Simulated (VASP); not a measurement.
VASP runs on BaF$_{2}$ (space group Fm-3m) share one base input (HSE06 screened hybrid, plane waves, VASP's PBE PAW potentials (set 64)) and change the settings named in each case.

**INCAR**
```
SYSTEM = BaF2
PREC = Accurate; ENCUT = 400; LREAL = .False.
LASPH = .True.; ISYM = 3
EDIFF = 1E-6; NELM = 100; ALGO = Normal
LMAXMIX = 4
ISMEAR = 0; SIGMA = 0.01
GGA = PE; LHFCALC = .True.; AEXX = 0.25
HFSCREEN = 0.2; PRECFOCK = Fast
ISIF = 2
LWAVE = .False.; LCHARG = .False.
```

### KPOINTS
```
K-points
0
gamma
  5 5 5
```

POSCAR:
```
BaF2
1
    0.0000000000     3.1688970000     3.1688970000
    3.1688970000     0.0000000000     3.1688970000
    3.1688970000     3.1688970000     0.0000000000
Ba F
1 2
Direct
  0.0000000000   0.0000000000   0.0000000000
  0.2500000000   0.2500000000   0.2500000000
  0.7500000000   0.7500000000   0.7500000000
```

POTCAR, in this order: Ba_sv F (PBE.64 set). Program: vasp_std.

```
change                                                                           E(σ→0) (eV/atom)  pressure (GPa)
-------------------------------------------------------------------------------  ----------------  --------------
base run                                                                                  -6.8203           -7.51
AEXX removed, HFSCREEN removed, ISYM removed, LHFCALC removed, PRECFOCK removed           -5.7206           -6.94
HFRCUT = -1, HFSCREEN removed                                                             -7.0519           -7.61
KPOINTS 2×2×2 Γ-centred mesh                                                              -6.8288           -7.39
KPOINTS 3×3×3 Γ-centred mesh                                                              -6.8094           -7.97
KPOINTS 4×4×4 Γ-centred mesh                                                              -6.8170           -7.56
KPOINTS 6×6×6 Γ-centred mesh                                                              -6.8181           -7.62
ENCUT = 460                                                                               -6.8009               …
ENCUT = 280                                                                               -6.9397          -56.43
KPOINTS 2×2×2 Γ-centred mesh shifted by (0.5, 0.5, 0.5)                                   -6.8169           -7.61
```

**Question.** What belongs in the gaps?

**Answer.** 
- ENCUT = 460, pressure (GPa): -3.23

Energies of different potentials or functionals have different zeros.  Unless said otherwise, spin-orbit coupling is left out, though it shifts the bands of the heavy elements here. The base run's pressure lies -4.28 GPa from that at 460 eV (Pulay error).

Left out are runs that ran out of time, are held back, or changed the cell or the kind of run, fixed moments of cells without a moment, rows past the twelfth, gaps on odd meshes, pressures of charged cells and columns that move by less than the noise.

The structure comes from a computed database's BaF2 entry; how it stands against other phases isn't given here. The cell was not relaxed at this level, its lattice was scaled by up to 2.5 %.
